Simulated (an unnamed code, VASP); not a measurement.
# Ag in two plane-wave programs, part 3 of 3

One calculation is typed for both programs; each brings its own data sets. How far apart do they land? Of the first pair: The structure shown is frame 250 of the unnamed code's trajectory.

VASP 6.6.1 and the unnamed code.

So far. Step 6 (VASP: single point, PBE, pair 2): The run ends at a pressure of 5.07 GPa, with forces up to 2.5 eV/Å.

**7. Side by side**

What differs besides the data sets and the points named for the pairs above, as far as they apply: the data sets hold 304 valence electrons in the unnamed code (on its default PAW (the set named soft_2) files) and 176 in VASP. Total energies have different zeros and are not compared.

Forces on 7 of the 16 atoms, those with the largest forces and the largest differences (eV/Å; atoms numbered as in POSCAR):

```tsv
atom	unnamed code x, y, z	VASP x, y, z
Ag4	-0.797, -0.289, 1.858	-0.790, -0.287, 1.839
Ag5	-0.412, 0.922, -2.348	-0.409, 0.914, -2.321
Ag8	0.270, 1.509, -0.260	0.263, 1.490, -0.255
Ag9	0.199, -0.186, -1.955	0.196, -0.185, -1.935
Ag12	-0.029, -1.313, -0.815	-0.030, -1.302, -0.808
Ag13	1.018, -0.498, 2.145	1.009, -0.493, 2.122
Ag16	1.128, -1.195, 1.236	1.119, -1.181, 1.225
```

The forces differ by 8.9 meV/Å r.m.s., which is 1.1 % of the r.m.s. force of 0.846 eV/Å (both taken over all components).

**8. The unnamed code: dynamics, PBE**

One frame of this run of dynamics is then solved in both programs, so the motion causes no difference.

The structure compared here is frame 750 of the unnamed code's trajectory.

This is the run of step 2 again, met here at its other cell.

**9. VASP: single point, PBE, pair 3**

The same cell, functional, mesh and smearing now go to VASP, with its own data sets.

The input, INCAR:

```
  PREC = Accurate
  ENCUT = 520
  EDIFF = 1E-6
  ISMEAR = -1
  SIGMA = 0.11
  LREAL = F
  LASPH = T
  NELM = 100
  ALGO = Normal
  ISIF = 2
  LWAVE = F
  LCHARG = F
  GGA = PE
  NBANDS = 102
```

The input, POSCAR:

```
Ag
1.0
    6.7641000000      0.0000000000      0.0000000000
    0.0000000000      6.7641000000      0.0000000000
    0.0000000000      0.0000000000      6.7641000000
Ag
16
Direct
    0.4472435357      0.3301547878      0.8568619624
    0.2796380893      0.0135125146      0.0138673290
    0.9625079464      0.8701527180      0.8098934078
    0.0392661256      0.2299197232      0.7824692125
    0.6602800077      0.1436259074      0.1124909448
    0.7869487441      0.4604603717      0.5928948419
    0.1964932511      0.5793527594      0.6094676306
    0.5901006786      0.7367129404      0.3834952174
    1.0432577874      0.2508242043      0.3173666859
    1.0015966647      0.8525007022      0.2904599282
    0.2439348916      0.6181753670      0.0853476442
    0.2781449121      0.9811800535      0.5740305436
    0.7332682840      0.0494818232      0.5085820730
    0.5143034550      0.7304741207     -0.1939356308
    0.4484706021      0.3505418311      0.3844709570
    0.8114900726      0.5234251416      1.0281486081
```

The input, KPOINTS:

```
Automatic mesh
0
Gamma
  1 1 1
```

The projector-augmented-wave data sets are Ag (PBE family, release 64).

Started as:

```bash
> mpirun -np 1 vasp_gam > vasp.out
```

Output:

```text
[... set-up lines as in an earlier step ...]
 entering main loop
N       E                     dE             d eps       ncg     rms          rms(c)
DAV:   1     0.160403295917E+04    0.16040E+04   -0.10528E+05   204   0.184E+03
DAV:   2     0.188362715476E+02   -0.15852E+04   -0.15187E+04   218   0.444E+02
DAV:   3    -0.386826396292E+02   -0.57519E+02   -0.55289E+02   210   0.873E+01
DAV:   4    -0.394923213545E+02   -0.80968E+00   -0.80647E+00   210   0.947E+00
[...]
DAV:  11    -0.363900499176E+02   -0.94950E-05   -0.16612E-04   216   0.132E-01    0.336E-02
DAV:  12    -0.363900647634E+02   -0.14846E-04   -0.26690E-05   216   0.316E-02    0.494E-03
DAV:  13    -0.363900639099E+02    0.85353E-06   -0.18776E-06   136   0.109E-02
   1 F= -.36390064E+02 E0= -.36211943E+02  d E =-.356243E+00
```

From OUTCAR (step 9):

```text
 POSITION                                       TOTAL-FORCE (eV/Angst)
 -----------------------------------------------------------------------------------
      3.02520      2.23320      5.79590        -0.196956      0.547768     -0.969792
      1.89150      0.09140      0.09380         0.605588     -0.272424      0.738158
      6.51050      5.88580      5.47820        -1.568521     -1.908247      0.561095
      0.26560      1.55520      5.29270         0.309916      1.597471     -0.038771
      4.46620      0.97150      0.76090         0.874960     -0.871634      0.413754
      5.32300      3.11460      4.01040         0.054046      0.152929      0.326706
      1.32910      3.91880      4.12250        -0.888712     -0.102538     -0.334753
      3.99150      4.98320      2.59400        -0.786157     -0.993268     -1.112250
      0.29260      1.69660      2.14670         0.488389      0.755044     -0.162821
      0.01080      5.76640      1.96470        -0.582352     -0.724246     -0.322482
      1.65000      4.18140      0.57730        -0.263456     -0.771487      0.642549
      1.88140      6.63680      3.88280         1.039564      0.336347     -0.463478
      4.95990      0.33470      3.44010        -0.016252      1.601302      1.011836
      3.47880      4.94100      5.45230         1.179780      0.511716     -0.308101
      3.03350      2.37110      2.60060        -0.618083      0.037015      0.004482
      5.48900      3.54050      0.19040         0.368245      0.104252      0.013868
 -----------------------------------------------------------------------------------
    total drift:                                0.000113      0.000441      0.000385

  FREE ENERGIE OF THE ION-ELECTRON SYSTEM (eV)
  ---------------------------------------------------
  free  energy   TOTEN  =       -36.3900639099 eV

  energy  without entropy=      -36.0338211575  energy(sigma->0) =      -36.21194253

[... 1 further part left out ...]
[key lines of the parts left out:]
E-fermi :   7.2370
```

The run ends at a pressure of 4.68 GPa, with forces up to 2.5 eV/Å.

**10. Side by side**

What differs besides the data sets and the points named for the pairs above, as far as they apply: the data sets hold 304 valence electrons in the unnamed code (on its default PAW (the set named soft_2) files) and 176 in VASP. Total energies have different zeros and are not compared.

Forces on 7 of the 16 atoms, those with the largest forces and the largest differences (eV/Å; atoms numbered as in POSCAR):

```tsv
atom	unnamed code x, y, z	VASP x, y, z
Ag3	-1.585, -1.927, 0.565	-1.569, -1.908, 0.561
Ag4	0.313, 1.613, -0.037	0.310, 1.597, -0.039
Ag5	0.883, -0.878, 0.418	0.875, -0.872, 0.414
Ag8	-0.794, -1.011, -1.125	-0.786, -0.993, -1.112
Ag12	1.049, 0.335, -0.467	1.040, 0.336, -0.463
Ag13	-0.014, 1.623, 1.020	-0.016, 1.601, 1.012
Ag14	1.189, 0.516, -0.308	1.180, 0.512, -0.308
```

The forces differ by 7.6 meV/Å r.m.s., which is 1.0 % of the r.m.s. force of 0.751 eV/Å (both taken over all components).

**11. What came out**

```yaml
r_m_s_force_difference_single_point_pbe_pair_1: 1.1 % of the r.m.s. force
r_m_s_force_difference_single_point_pbe_pair_2: 1.1 % of the r.m.s. force
r_m_s_force_difference_single_point_pbe_pair_3: 1.0 % of the r.m.s. force
```

**Reading.** The r.m.s. force difference is 1.1 % of the r.m.s. force (single point, PBE, pair 1), within the 3 % picked in this series as the mark of a large difference. The data sets hold unlike numbers of valence electrons (304 in the unnamed code and 176 in VASP), so part of the differences may come from the potentials. Such differences can come from data sets, numerical settings and the points named under the comparisons, not from the functional's error against experiment.

[Lines on the potential files, build, host, timing and source positions are cut from VASP's logs without a mark.]

[Logs are printed without paths, hosts, clocks, repeated set-up lines and the standing remarks that a program may print on its own settings, such as how far it seeks lower states.]

[Hosts, paths, dates, database ids (printed as entryN), source tags and the programs' standing remarks are cut or masked in the printed files.]

[VASP runs that did not converge can be left out without a line of their own.]
